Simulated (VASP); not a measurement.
A cell of AlB2 (AlB2 type) near equilibrium:

```
AlB2
1.0
    1.49423    -2.58809     0.00000
    1.49423     2.58809     0.00000
    0.00000     0.00000     3.27064
Al B
1 2
Direct
  0.00000   0.00000   0.00000
  0.33333   0.66667   0.50000
  0.66667   0.33333   0.50000
```

The numbers are results of r2SCAN meta-GGA, VASP's PBE PAW potentials (set 64) (plane waves; VASP 6.6.1), not measurements.

```
run               ΔE (meV/atom)   σxx   σyy    σzz  largest shear component, with its sign (GPa)  largest force (eV/Å)
----------------  -------------  ----  ----  -----  --------------------------------------------  --------------------
as it is                    0.0  1.36  1.36  -1.72                                          0.00                 0.000
after one change            1.7  1.41  1.56  -1.51                                          0.00                 0.202
```
Stress is in GPa, positive when the cell is compressed.

Problem. Which change was made?
A. biaxial strain of -1.5 % in the yz plane
B. biaxial strain of +1.0 % in the xy plane
C. uniaxial strain of -2.0 % along x
D. atom 1 (Al) moved by -0.050 Å along y

Solution. D, atom 1 (Al) moved by -0.050 Å along y

The compound is AlB2 in the AlB2 type structure. The electron count is odd and the run is not spin-polarised, which forces a metal.
